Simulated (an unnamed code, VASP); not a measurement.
# Cross-check of WS2 (zigzag WS2 ribbon N=3 bare edges) between VASP and the unnamed code

Aim: how closely do two programs agree when they are given the same cell, functional and k mesh? The structure shown is the start of the unnamed-code relaxation below; VASP solves that cell, so the two are compared at the walk's first step.

Method: plane waves, with VASP 6.6.1 beside it; PBE, in the unnamed code.

### Step 1. Set-up

The cell holds 9 atoms: 3 W and 6 S. Its edges and angles: a = 13.426 Å, b = 10.140 Å, c = 3.180 Å, α = 90.0°, β = 90.0°, γ = 90.0°. Vacuum lies along a and b. The structure's axis is c.

### Step 2. The unnamed code: relaxation, PBE

The unnamed code runs on its default PAW (the set named soft_2) files.

The two programs are compared at the cell with which this relaxation starts, whose forces are those of its first step.

Contents of input.yaml:

```yaml
crystal:
  lattice:
    - [13.426, 0.0, 0.0]
    - [0.0, 10.14, 0.0]
    - [0.0, 0.0, 3.18]
  atoms:
    - { symbol: W, position: [0.260688217, 0.5, 0.0], spin: 0.6 }
    - { symbol: S, position: [0.534183503, 0.654832347, 0.0] }
    - { symbol: S, position: [0.534183503, 0.345167653, 0.0] }
    - { symbol: W, position: [0.670931146, 0.5, 0.0], spin: 0.6 }
    - { symbol: S, position: [0.329062038, 0.654832347, 0.5] }
    - { symbol: S, position: [0.329062038, 0.345167653, 0.5] }
    - { symbol: W, position: [0.465809682, 0.5, 0.5] }
    - { symbol: S, position: [0.739304968, 0.654832347, 0.5] }
    - { symbol: S, position: [0.739304968, 0.345167653, 0.5] }
magnetization:
  spin_polarized: true
kpoints:
  mp_grid: { grid: [1, 1, 26] }
scf:
  occupations: { method: fermi_dirac, width: 0.05 }
hamiltonian:
  xc: pbe
relax:
  cell: { fix: [a, b, alpha, beta, gamma] }
  max_steps: 60
```

Command:

```
> dft run input.yaml --threads 8 --pin off --max-ram 16384MiB --backend cpu --events-out ev --progress --plain --runs-dir out
```

Numbers of over 12 decimals in the logs are rounded to 6 here.

Log:

```text
Engine: dft, x86_64-unknown-linux-gnu
Pseudopotentials: kind: paw
Pseudopotential: W, paw, valence charge 14, recommended cutoff 420 eV (normal), W.paw
Pseudopotential: S, paw, valence charge 6, recommended cutoff 420 eV (normal), S.paw
Functional definition: PBE
  parameter kappa = 0.804
  parameter beta = 0.066725
  exchange = pbe_x(kappa = kappa, mu = beta*pi^2/3)
  correlation = pbe_c(beta = beta)
Crystal: 9 atoms, lattice volume = 432.924 Å³
Basis set: ecut = 420 eV, 8479 PW (Γ), exchange–correlation on 180×144×48 points (8 copies of the dense FFT grid, shifted against one another)
Bands: 49, of which v1, the nominal top of the filled ones, is band 39 counted from 1 (38 counted from 0)
Symmetry: 4 space group operations
Space group: Pmm2 (ITA 25), of the structure as read, at distance tolerance 7.6e-5 Å
Magnetic group: BNS 25.57 (UNI 155), of the structure as read, at distance tolerance 7.6e-5 Å
k-points: 14 of 26
Non-local potential: W, projectors of the file, l = 0: 3, l = 1: 2, l = 2: 2, l = 3: 1
Non-local potential: S, projectors of the file, l = 0: 2, l = 1: 2, l = 2: 2
PAW form: soft (Blöchl's): semilocal exchange-correlation on the pseudo side does not see the compensation charge
PAW one-centre angular grid: W, 590 points (default); XC on 64 Gauss nodes
PAW one-centre angular grid: S, 110 points (default); XC on 64 Gauss nodes
Initial density: superposition of atomic densities (neutral atoms: chi_scale 0, normalization atom)
Starting moments: Σ|m| = 1.2 μB on 2 of 9 sites
Initial wavefunctions: pseudopotential atomic-orbital guess
Functional: x = pbe(κ = 0.804, μ = 0.219515), c = pbe(β = 0.066725)
SCF iter   1: F=—  HF=-36571.986503 eV  |F-HF|=—  |Δ(HF+E_count)|=         —  Δρ=1.77e-2 (↑1.77e-2 ↓1.67e-2)  dr2=1.27e1  dr2_m=3.56e-2  M=0.513 μB ∫|m|=0.898 μB  β_m=0.30  ethr=3.10e-3  ⟨swp⟩=9.5  Hψ=6538  notcnv=0
Mixer restart at iter 1: flushing history
preconditioner: auto → LDOS  [metal: Δε(μ)=0.002 eV  Ē_g=8.119 eV  σ=0.050 eV  W_gap=0.01  n_scr=52 (ndim 8)  ℏωp=13.1 eV  f_vac=0.520  D(μ)=2.09/eV (n_scr^D=8)]
spin=Collinear: LDOS preconditioning applied to the charge; magnetization (m = ρ↑ − ρ↓) channel mixes plain (no charge-response kernel on spin).
SCF iter   2: F=—  HF=-36569.806829 eV  |F-HF|=—  |Δ(HF+E_count)|=    2.18e0  Δρ=1.02e-2 (↑1.02e-2 ↓9.69e-3)  dr2=3.66e0  dr2_m=2.69e-2  M=0.395 μB ∫|m|=0.839 μB  β_m=0.42  ethr=3.10e-3  ⟨swp⟩=3.0  Hψ=2648  notcnv=0  defer=56
SCF iter   3: F=—  HF=-36569.404184 eV  |F-HF|=—  |Δ(HF+E_count)|=   4.03e-1  Δρ=5.81e-3 (↑5.81e-3 ↓5.08e-3)  dr2=1.51e0  dr2_m=1.02e-2  M=0.461 μB ∫|m|=0.814 μB  β_m=0.58  ethr=3.10e-3  ⟨swp⟩=3.0  Hψ=2320  notcnv=0  defer=59
SCF iter   4: F=—  HF=-36569.394443 eV  |F-HF|=—  |Δ(HF+E_count)|=   9.74e-3  Δρ=2.87e-3 (↑2.25e-3 ↓2.87e-3)  dr2=1.80e-1  dr2_m=6.22e-3  M=0.545 μB ∫|m|=0.861 μB  β_m=0.64  ethr=1.93e-3  ⟨swp⟩=1.8  Hψ=1518  notcnv=0  defer=66
SCF iter   5: F=—  HF=-36569.442653 eV  |F-HF|=—  |Δ(HF+E_count)|=         —  Δρ=1.87e-3 (↑1.76e-3 ↓1.87e-3)  dr2=1.29e-1  dr2_m=4.77e-3  M=0.605 μB ∫|m|=0.876 μB  β_m=0.64  ethr=2.31e-4  ⟨swp⟩=2.8  Hψ=2131  notcnv=0  defer=77
SCF iter   6: F=—  HF=-36569.447276 eV  |F-HF|=—  |Δ(HF+E_count)|=   4.62e-3  Δρ=1.41e-3 (↑6.02e-4 ↓1.41e-3)  dr2=6.52e-2  dr2_m=1.99e-3  M=0.643 μB ∫|m|=0.941 μB  β_m=0.58  ethr=1.66e-4  ⟨swp⟩=2.0  Hψ=1886  notcnv=0  defer=77
SCF iter   7: F=—  HF=-36569.448418 eV  |F-HF|=—  |Δ(HF+E_count)|=   1.14e-3  Δρ=9.83e-4 (↑4.75e-4 ↓9.83e-4)  dr2=2.58e-2  dr2_m=1.34e-3  M=0.659 μB ∫|m|=0.985 μB  β_m=0.74  ethr=8.36e-5  ⟨swp⟩=2.0  Hψ=1807  notcnv=0  defer=77
SCF iter   8: F=—  HF=-36569.451902 eV  |F-HF|=—  |Δ(HF+E_count)|=   3.48e-3  Δρ=6.63e-4 (↑6.63e-4 ↓2.33e-4)  dr2=7.25e-3  dr2_m=6.62e-4  M=0.663 μB ∫|m|=1.112 μB  β_m=0.87  ethr=3.31e-5  ⟨swp⟩=2.0  Hψ=1527  notcnv=0  defer=77
SCF iter   9: F=—  HF=-36569.453585 eV  |F-HF|=—  |Δ(HF+E_count)|=   1.68e-3  Δρ=5.70e-4 (↑5.70e-4 ↓2.72e-4)  dr2=4.69e-3  dr2_m=5.55e-4  M=0.632 μB ∫|m|=1.197 μB  β_m=0.60  ethr=9.30e-6  ⟨swp⟩=2.0  Hψ=2048  notcnv=0  defer=77
[...]
preconditioner: auto → LDOS  [metal: Δε(μ)=0.027 eV  Ē_g=7.648 eV  σ=0.050 eV  W_gap=0.13  n_scr=38 (ndim 8)  ℏωp=13.2 eV  f_vac=0.535  D(μ)=4.53/eV (n_scr^D=20)]
spin=Collinear: LDOS preconditioning applied to the charge; magnetization (m = ρ↑ − ρ↓) channel mixes plain (no charge-response kernel on spin).
[...]
iter 10 did not close the SCF: its close was put off for a magnetic moment that had not settled (scf_convergence_deferred on its scf_iter line)
SCF iter  10: F=-36569.780027 eV  HF=-36569.780027 eV  |F-HF|=6.40e-10  |Δ(HF+E_count)|=   1.71e-9  Δρ=3.11e-7 (↑3.11e-7 ↓2.60e-7)  dr2=1.18e-9  dr2_m=2.33e-10  M=0.612 μB ∫|m|=0.957 μB  β_m=0.97  ethr=6.39e-12  ⟨swp⟩=2.0  Hψ=4320  notcnv=0
SCF iter  11: F=-36569.780027 eV  HF=-36569.780027 eV  |F-HF|=1.83e-9  |Δ(HF+E_count)|=  8.88e-10  Δρ=2.17e-7 (↑2.17e-7 ↓1.85e-7)  dr2=2.06e-9  dr2_m=5.59e-11  M=0.612 μB ∫|m|=0.957 μB  ethr=1.52e-12  ⟨swp⟩=1.7  Hψ=4000  notcnv=0
SCF 9 converged in 11 iterations: F = -36569.780027 eV  dr2 = 2.06e-9
relax step   9: F+E_penalty+E_count = -36569.78002697 eV  Δ(F+E_penalty+E_count) = -1.018e-4 eV  max|allowed force component| = 5.786e-3 eV/Å  Δτ_max = 0.0041 Å  P = +0.001 GPa  Ω = 424.235 Å³  energy of the carried Pulay correction = +5.245e-4 eV  fix = [a, b, alpha, beta, gamma]  reactions: a -0.046, b +0.050 GPa  (11 SCF iters, dr2 threshold 1.78e-8 eV, accepted)
Initial wavefunctions: pseudopotential atomic-orbital guess (no wavefunctions were taken with the density)
iter 1 solved again at ethr=3.35e-7 eV; its pass at ethr=3.10e-3 eV (dr2=2.61e-4 eV) is discarded
SCF iter   1: F=—  HF=-36569.779412 eV  |F-HF|=—  |Δ(HF+E_count)|=         —  Δρ=1.14e-5 (↑1.14e-5 ↓1.13e-5)  dr2=3.81e-7  dr2_m=7.25e-10  M=0.612 μB ∫|m|=0.957 μB  β_m=0.65  ethr=3.35e-7  ⟨swp⟩=4.0  Hψ=10540  notcnv=0
preconditioner: auto → LDOS  [metal: Δε(μ)=0.026 eV  Ē_g=7.648 eV  σ=0.050 eV  W_gap=0.13  n_scr=38 (ndim 8)  ℏωp=13.2 eV  f_vac=0.535  D(μ)=4.51/eV (n_scr^D=20)]
spin=Collinear: LDOS preconditioning applied to the charge; magnetization (m = ρ↑ − ρ↓) channel mixes plain (no charge-response kernel on spin).
SCF iter   2: F=—  HF=-36569.779527 eV  |F-HF|=—  |Δ(HF+E_count)|=   1.15e-4  Δρ=3.89e-6 (↑3.89e-6 ↓3.86e-6)  dr2=3.99e-8  dr2_m=2.47e-10  M=0.612 μB ∫|m|=0.957 μB  β_m=0.60  ethr=4.88e-10  ⟨swp⟩=3.1  Hψ=3086  notcnv=0
SCF iter   3: F=—  HF=-36569.779527 eV  |F-HF|=—  |Δ(HF+E_count)|=   3.45e-8  Δρ=6.37e-7 (↑6.34e-7 ↓6.37e-7)  dr2=1.86e-9  dr2_m=1.30e-10  M=0.612 μB ∫|m|=0.957 μB  β_m=0.62  ethr=5.12e-11  ⟨swp⟩=2.2  Hψ=2249  notcnv=0
SCF iter   4: F=—  HF=-36569.779527 eV  |F-HF|=—  |Δ(HF+E_count)|=   1.35e-9  Δρ=2.02e-7 (↑2.02e-7 ↓1.94e-7)  dr2=3.99e-10  dr2_m=5.31e-11  M=0.612 μB ∫|m|=0.957 μB  β_m=0.66  ethr=2.38e-12  ⟨swp⟩=2.6  Hψ=2677  notcnv=0
SCF iter   5: F=—  HF=-36569.779527 eV  |F-HF|=—  |Δ(HF+E_count)|=  1.38e-10  Δρ=8.72e-8 (↑8.72e-8 ↓8.16e-8)  dr2=4.71e-11  dr2_m=1.83e-11  M=0.612 μB ∫|m|=0.957 μB  β_m=0.68  ethr=1.00e-12  ⟨swp⟩=2.0  Hψ=1957  notcnv=0
SCF iter   6: F=-36569.779527 eV  HF=-36569.779527 eV  |F-HF|=1.46e-11  |Δ(HF+E_count)|=  7.28e-12  Δρ=4.53e-8 (↑4.53e-8 ↓3.34e-8)  dr2=8.99e-12  dr2_m=4.99e-12  M=0.612 μB ∫|m|=0.957 μB  ethr=1.00e-12  ⟨swp⟩=3.3  Hψ=4771  notcnv=0
SCF 10 converged in 6 iterations: F = -36569.779527 eV  dr2 = 8.99e-12
relax step  10: F+E_penalty+E_count = -36569.77952703 eV  Δ(F+E_penalty+E_count) = +4.999e-4 eV  max|allowed force component| = 5.891e-3 eV/Å  Δτ_max = 0.0000 Å  P = +0.000 GPa  Ω = 424.235 Å³  fix = [a, b, alpha, beta, gamma]  reactions: a -0.046, b +0.050 GPa  stress off target by 2.71e-3 GPa on what of the cell is left free  SCF on the basis re-selected at this cell (its energy is not comparable with the rows above)  (6 SCF iters)
basis re-selected at this cell: Δ(F+E_penalty+E_count) = +4.999e-4 eV, ΔP = -0.000 GPa vs the last step (what re-selecting the basis moved, of the pressure what is left beyond the Pulay correction that the steps carried, after the strain that the cell walked since its last selection, with what the two solves' SCF thresholds leave and, on support functions, any second-order correction that the steps lacked; it is no m [...]
SCF converged after 6 iterations
Magnetization: 0.6123 μB (39.3062 up, 38.6938 down)
Absolute magnetization: 0.9574 μB (∫|ρ↑−ρ↓|, with the PAW one-centre terms)
Spin contamination: 0.1350 ħ² per cell (⟨S²⟩ above its minimum at these occupations)
Per-site moments (μB) at R_I (Å): [(0.292355, 0.977799), (0.00388003, 0.995851), (0.00388003, 0.995851), (0.018900, 0.982950), (-0.00154189, 0.977799), (-0.00154189, 0.977799), (0.050188, 0.995851), (-0.045098, 0.982950), (-0.045098, 0.982950)]
Free energy (F): -36569.779527 eV
Harris-Foulkes:  -36569.779527 eV  (|F-HF|=1.46e-11)
Internal energy: -36569.741776 eV  (E = F + TS)
E sigma→0 (E₀):  -36569.760651 eV
Entropy (-TS):   -0.037752 eV (-4.195 meV/atom)
Fermi energy:    1.057263 eV
--- Per-component energies (eV) ---
  E_band       = -1358.135353
  E_kinetic    = 1989.012619
  E_local      = -19800.763106  (includes V_loc(G=0)·N_el)
  E_nonlocal   = 173.989842
  E_hartree    = 8960.560921
  E_xc         = -1380.114652
  E_vxc        = -1236.314563  (∫ρ·V_xc dr)
  E_paw        = -29289.387634  (= ΣΔE_a)
  E_vpaw       = -405.181738  (= ΣTr[D̂ρ^β])
  E_aug_tail   = -0.000176  (compensation charges beyond the density's cutoff)
  E_ewald      = 2776.960411
  E_smearing   = -0.037752  (= −TS)
  E_closure    = -0.000000  (closes the sum)
  Σ components = -36569.779527   (vs F -36569.779527, Δ=0.00e0)
--- Forces (eV/Å), atoms counted from 1 ---
  atom   1  W     -0.00589048     0.00000000     0.00000000
  atom   2  S      0.00357749     0.00199072     0.00000000
  atom   3  S      0.00357749    -0.00199072     0.00000000
  atom   4  W     -0.00329477     0.00000000     0.00000000
  atom   5  S      0.00118326     0.00515310     0.00000000
  atom   6  S      0.00118326    -0.00515310     0.00000000
  atom   7  W     -0.00471689     0.00000000     0.00000000
  atom   8  S      0.00219238     0.00191520     0.00000000
  atom   9  S      0.00219238    -0.00191520     0.00000000
  max |Σ_I F_I| component: 4.13e-6 eV/Å
--- Stress (GPa, compression-positive) ---
       -0.046171       0.000000       0.000000
        0.000000       0.050288       0.000000
        0.000000       0.000000      -0.002708
  P = ⅓ Tr σ = 0.0005 GPa (0.005 kbar)
--- Relaxed structure (9 steps of the walk, 7 accepted, 1 SCFs on fresh bases) ---
  F+E_penalty+E_count = -36569.77952703 eV   max|allowed force component| = 5.891e-3 eV/Å   (the final SCF, on the basis selected at the relaxed cell)
  cell:  # Å, volume = 424.2353 Å³
    - [13.426, 0.0, 0.0]
    - [0.0, 10.14, 0.0]
    - [0.0, 0.0, 3.116177]
  atoms:
    - { symbol: W, position: [0.278212, 0.5, 0.0] }
    - { symbol: S, position: [0.532831, 0.653021, 0.0] }
    - { symbol: S, position: [0.532831, 0.346979, 0.0] }
    - { symbol: W, position: [0.673439, 0.5, 0.0] }
    - { symbol: S, position: [0.319134, 0.667636, 0.5] }
    - { symbol: S, position: [0.319134, 0.332364, 0.5] }
    - { symbol: W, position: [0.458606, 0.5, 0.5] }
    - { symbol: S, position: [0.744172, 0.651141, 0.5] }
    - { symbol: S, position: [0.744172, 0.348859, 0.5] }
```

Wall time 99 s (8 threads of Intel Xeon Platinum 8488C (Sapphire Rapids), shared host); peak memory 1.5 GiB.

The column dr2 measures how far the density is from self-consistency, as an energy; F and HF (Harris–Foulkes) agree once it is small.

(Continued in part 2 of 2.)

[Lines on the potential files, build, host, timing and source positions are cut from VASP's logs without a mark.]

[Logs are printed without paths, hosts, clocks, repeated set-up lines and the standing remarks that a program may print on its own settings, such as how far it seeks lower states.]

[Hosts, paths, dates, database ids (printed as entryN), source tags and the programs' standing remarks are cut or masked in the printed files.]

[VASP runs that did not converge can be left out without a line of their own.]
